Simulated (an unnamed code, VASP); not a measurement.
**Sr2B2C: VASP beside the unnamed code**

The input INCAR:

```
SYSTEM = Sr2B2C
PREC = Accurate ; ENCUT = 600
EDIFF = 1E-7 ; ISMEAR = 0
SIGMA = 0.1 ; LREAL = .False.
LASPH = .True. ; NELM = 100
ALGO = Normal ; ISIF = 3
LWAVE = .False. ; LCHARG = .False.
GGA = PE ; IBRION = 2
NSW = 90 ; EDIFFG = -0.04
```

KPOINTS

```
regular mesh
0
Gamma
  4 4 4
  0 0 0
```

The input POSCAR:

```
Sr2B2C
1.0
    3.7890309600      0.0000000000      0.0000000000
    0.0000000000      3.7890309600      0.0000000000
    0.0000000000      0.0000000000      5.2466718300
Sr B C
2 2 1
Direct
    0.0000000000      0.0000000000      0.0000000000
    0.0000000000      0.0000000000      0.5000000000
    0.5000000000      0.0000000000      0.0000000000
    0.0000000000      0.5000000000      0.0000000000
    0.5000000000      0.5000000000      0.0000000000
```

Input for the unnamed code:

```yaml
crystal:
  lattice:
    - [3.78903096, 0.0, 0.0]
    - [0.0, 3.78903096, 0.0]
    - [0.0, 0.0, 5.24667183]
  atoms:
    - { symbol: Sr, position: [0.0, 0.0, 0.0] }
    - { symbol: Sr, position: [0.0, 0.0, 0.5] }
    - { symbol: B, position: [0.5, 0.0, 0.0] }
    - { symbol: B, position: [0.0, 0.5, 0.0] }
    - { symbol: C, position: [0.5, 0.5, 0.0] }
basis:
  ecutwfc: 420
kpoints:
  mp_grid: { grid: [4, 4, 4] }
hamiltonian:
  xc: pbe
scf:
  occupations: { method: gaussian, width: 0.1 }
  lower_state_search: "off"
output:
  forces: true
  stress: true
  eigenvalues: true
relax:
  adjacent_minimum: "off"
  f_tol: 0.04
  max_steps: 70
  cell: { stress_tol: 0.4 }
```

Alike in both runs: task relaxation of cell and atoms; functional PBE; k mesh 4 × 4 × 4; occupations gaussian, width 0.1 eV; no spin polarisation.

|  | VASP | unnamed code |
| --- | --- | --- |
| version | VASP 6.6.1 | unnamed code |
| potentials or method | VASP PAW PBE potentials, release 64 (Sr_sv, B, C) | scalar-relativistic, plane waves, PAW |
| plane-wave cutoff (eV) | 600 | 420 |
| valence electrons in the cell | 30 | 30 |

```tsv
	VASP	unnamed code	unnamed code less VASP
gap on the k mesh at the Fermi level, each at its own relaxed structure (eV)	none	none	-
relaxed volume (Å³/atom)	26.58	26.31	-0.273
relaxed cell length with the largest relative difference (Å)	6.430	6.400	-0.0301
energy change over the relaxation (meV/atom)	-647	-607	+39.4
```

A gap of «none» marks a metal or a gap that the smearing closes.

Caveats: the k mesh is coarse (spacing up to 0.41 Å⁻¹), so the values aren't converged; the volume moved by over 15 %.

Time and hardware:

|  | VASP | unnamed code |
| --- | --- | --- |
| wall time | not given | 23 s |
| run on | 1 core | 1 thread |
| processor | Intel Xeon Platinum 8259CL (Skylake/Cascade Lake) | Intel Xeon Platinum 8259CL (Skylake/Cascade Lake) |
| launch command | `mpirun -np 1 vasp_std > vasp.out` | `dft run input.yaml --threads 1 --pin off --max-ram 2048MiB --backend cpu --events-out ev --progress --plain --runs-dir out` |

Each run was timed once on a host shared with other jobs, which can slow it. The unnamed code's time covers its whole relaxation, of 10 steps. The unnamed code was a development build. These times show the scale of the cost.
